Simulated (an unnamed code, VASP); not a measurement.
# GeSe (puckered GeSe 3 layers, AA): VASP beside the unnamed code, part 2 of 2

Aim: how closely do two programs agree when they are given the same cell, functional and k mesh? The structure shown is the start of the unnamed-code relaxation below; VASP solves that cell, so the two are compared at the walk's first step.

VASP 6.6.1 and the unnamed code.

So far: Starting point; the unnamed code: relaxation, PBE with D3(BJ); VASP: single point, PBE with D3(BJ), start cell.

## 3. VASP: single point, PBE with D3(BJ), start cell (continued)

Level of this step: PBE with D3(BJ); plane waves and PAW (Ge_d, Se) (VASP).

Numbers of over 12 decimals in the logs are rounded to 6 here.

OUTCAR, selected parts (step 3):

```text
ion  position               nearest neighbor table
   1  0.060  0.000  0.382-   8 2.55   7 2.57   7 2.57
   2  0.560  0.500  0.427-   7 2.55   8 2.57   8 2.57
   3  0.060  0.000  0.478-  10 2.55   9 2.57   9 2.57
   4  0.560  0.500  0.522-   9 2.55  10 2.57  10 2.57
   5  0.060  0.000  0.573-  12 2.55  11 2.57  11 2.57
   6  0.560  0.500  0.618-  11 2.55  12 2.57  12 2.57
   7  0.440  0.500  0.384-   2 2.55   1 2.57   1 2.57
   8  0.940  0.000  0.425-   1 2.55   2 2.57   2 2.57
   9  0.440  0.500  0.480-   4 2.55   3 2.57   3 2.57
  10  0.940  0.000  0.520-   3 2.55   4 2.57   4 2.57
  11  0.440  0.500  0.575-   6 2.55   5 2.57   5 2.57
  12  0.940  0.000  0.616-   5 2.55   6 2.57   6 2.57

  LATTYP: Found a simple orthorhombic cell.
 ALAT       =     3.9800000000
 B/A-ratio  =     1.0703517588
 C/A-ratio  =    14.7206030151

 Subroutine GETGRP returns: Found  4 space group operations
 (whereof  2 operations were pure point group operations)

The static configuration has the point symmetry C_1h.
 The point group associated with its full space group is C_2v.

 Found     25 irreducible k-points:

   k-points           NKPTS =     25   k-points in BZ     NKDIM =     25   number of bands    NBANDS=     74

   dimension x,y,z NGX =    28 NGY =   28 NGZ =  392
   dimension x,y,z NGXF=    56 NGYF=   56 NGZF=  784

   ENCUT  =  410.0 eV  30.13 Ry    5.49 a.u.   7.03  6.57 96.73*2*pi/ulx,y,z

   NELECT =     120.0000    total number of electrons

 k-points in reciprocal lattice and weights: Automatic mesh
   0.00000000  0.00000000  0.00000000       0.016
   0.12500000  0.00000000  0.00000000       0.031
   0.25000000  0.00000000  0.00000000       0.031
   0.37500000  0.00000000  0.00000000       0.031
   0.50000000  0.00000000  0.00000000       0.016
   0.00000000  0.12500000  0.00000000       0.031
   0.12500000  0.12500000  0.00000000       0.062
   0.25000000  0.12500000  0.00000000       0.062
   0.37500000  0.12500000  0.00000000       0.062
[...]
0.37500000  0.50000000  0.00000000       0.031
   0.50000000  0.50000000  0.00000000       0.016

 dipolmoment           0.000000      0.000000     -0.000000 electrons x Angstroem

 average (electrostatic) potential at core
       1 -81.3087       2 -81.3442       3 -81.4355       4 -81.4355       5 -81.3442
       6 -81.3087       7 -60.3725       8 -60.6029       9 -60.6483      10 -60.6483
      11 -60.6029      12 -60.3725

 E-fermi :  -1.6332

 k-point     1 :       0.0000    0.0000    0.0000
  band No.  band energies     occupation
    ...
     56      -3.8934      2.00000
     57      -3.6181      2.00000
     58      -3.3570      2.00000
     59      -2.5156      2.00000
     60      -2.1058      1.99984
     61      -0.7849      0.00000
     62      -0.2883      0.00000
     63      -0.2443      0.00000
     64      -0.0168      0.00000
     65       0.1324      0.00000
    ...

 k-point     2 :       0.1250    0.0000    0.0000
  band No.  band energies     occupation
    ...
     56      -3.6532      2.00000
     57      -3.4610      2.00000
     58      -3.3825      2.00000
     59      -2.7096      2.00000
     60      -2.1887      1.99997
     61      -0.7915      0.00000
     62      -0.2240      0.00000
     63      -0.0608      0.00000
     64       0.1278      0.00000
     65       0.2890      0.00000
    ...

 k-point     3 :       0.2500    0.0000    0.0000
  band No.  band energies     occupation
    ...
     56      -3.2671      2.00000
     57      -2.9710      2.00000
     58      -2.9220      2.00000
     59      -2.7684      2.00000
     60      -2.4885      2.00000
     61      -0.6852      0.00000
     62      -0.6026      0.00000
     63      -0.4158      0.00000
     64      -0.4001      0.00000
     65       0.1603      0.00000
    ...

 Edisp (eV)   -3.67938

  Total       4.47168     1.84036     8.42164     0.00000     0.00000     0.00000
  in kB       7.21240     2.96833    13.58331     0.00000     0.00000     0.00000
  external pressure =        7.92 kB  Pullay stress =        0.00 kB

  energy-cutoff  :      410.00
  volume of cell :      993.35
      direct lattice vectors                 reciprocal lattice vectors
     4.260000000  0.000000000  0.000000000     0.234741784  0.000000000  0.000000000
     0.000000000  3.980000000  0.000000000     0.000000000  0.251256281  0.000000000
     0.000000000  0.000000000 58.588000000     0.000000000  0.000000000  0.017068342

 POSITION                                       TOTAL-FORCE (eV/Angst)
 -----------------------------------------------------------------------------------
      0.25560      0.00000     22.40000        -0.392633      0.000000     -0.203552
      2.38560      1.99000     24.99600        -0.588233      0.000000      0.099798
      0.25560      0.00000     27.99600        -0.468251      0.000000     -0.282634
      2.38560      1.99000     30.59200        -0.468251      0.000000      0.282634
      0.25560      0.00000     33.59200        -0.588233      0.000000     -0.099798
      2.38560      1.99000     36.18800        -0.392633      0.000000      0.203552
      1.87440      1.99000     22.50000         0.380813      0.000000     -0.454184
      4.00440      0.00000     24.89600         0.598418      0.000000      0.128444
      1.87440      1.99000     28.09600         0.469888      0.000000     -0.429178
      4.00440      0.00000     30.49200         0.469888      0.000000      0.429178
      1.87440      1.99000     33.69200         0.598418      0.000000     -0.128444
      4.00440      0.00000     36.08800         0.380813      0.000000      0.454184
 -----------------------------------------------------------------------------------
    total drift:                               -0.004504      0.000000      0.000156

  FREE ENERGIE OF THE ION-ELECTRON SYSTEM (eV)
  ---------------------------------------------------
  free  energy   TOTEN  =       -53.9582572093 eV

  energy  without entropy=      -53.9582281407  energy(sigma->0) =      -53.95824268

 vacuum level on the upper side and lower side of the slab         2.527         2.527

 total charge
# of ion       s       p       d       tot
------------------------------------------
    1        1.320   0.814  10.021  12.154
    2        1.331   0.807  10.026  12.165
    3        1.329   0.810  10.026  12.165
    4        1.329   0.810  10.026  12.165
    5        1.331   0.807  10.026  12.165
    6        1.320   0.814  10.021  12.154
    7        1.473   2.325   0.034   3.832
    8        1.477   2.316   0.038   3.831
    9        1.478   2.316   0.038   3.833
   10        1.478   2.316   0.038   3.833
   11        1.477   2.316   0.038   3.831
   12        1.473   2.325   0.034   3.832
--------------------------------------------------
tot         16.818  18.776  60.365  95.959

[... 3 further parts left out ...]
```

## 4. Side by side

Known differences besides the potentials themselves: the unnamed code cuts the interaction across the vacuum, VASP repeats the sheet with a dipole correction (LDIPOL); the data sets hold 180 valence electrons in the unnamed code (on its default PAW (the set named soft_2) files) and 120 in VASP; the cutoff is 420 eV in the unnamed code and 410 eV in VASP. Total energies have different zeros and are not compared.

Forces on 7 of the 12 atoms, those with the largest forces and the largest differences (eV/Å; atoms numbered as in POSCAR):

```csv
atom,"unnamed code x, y, z","VASP x, y, z"
Ge2,"-0.575, 0.000, 0.084","-0.588, 0.000, 0.100"
Ge5,"-0.575, 0.000, -0.084","-0.588, 0.000, -0.100"
Se8,"0.584, 0.000, 0.114","0.598, 0.000, 0.128"
Se9,"0.457, 0.000, -0.415","0.470, 0.000, -0.429"
Se10,"0.457, 0.000, 0.415","0.470, 0.000, 0.429"
Se11,"0.584, 0.000, -0.114","0.598, 0.000, -0.128"
Se12,"0.369, 0.000, 0.441","0.381, 0.000, 0.454"
```

The forces differ by 11 meV/Å r.m.s., which is 3.3 % of the r.m.s. force of 0.332 eV/Å (both taken over all components). Where the cell holds vacuum, a pressure given here is an average over it and none of the material.

## 5. Results

| Property | Result |
| --- | --- |
| r.m.s. force difference (single point, PBE with D3(BJ), start cell) | 3.3 % of the r.m.s. force |

The r.m.s. force difference is 3.3 % of the r.m.s. force (single point, PBE with D3(BJ), start cell), beyond the 3 % picked in this series as the mark of a large difference. The data sets hold unlike numbers of valence electrons (180 in the unnamed code and 120 in VASP), so part of the differences may come from the potentials. How closely two codes agree says nothing of how well the functional describes the real material.

[Lines on the potential files, build, host, timing and source positions are cut from VASP's logs without a mark.]

[Logs are printed without paths, hosts, clocks, repeated set-up lines and the standing remarks that a program may print on its own settings, such as how far it seeks lower states.]

[Hosts, paths, dates, database ids (printed as entryN), source tags and the programs' standing remarks are cut or masked in the printed files.]

[VASP runs that did not converge can be left out without a line of their own.]
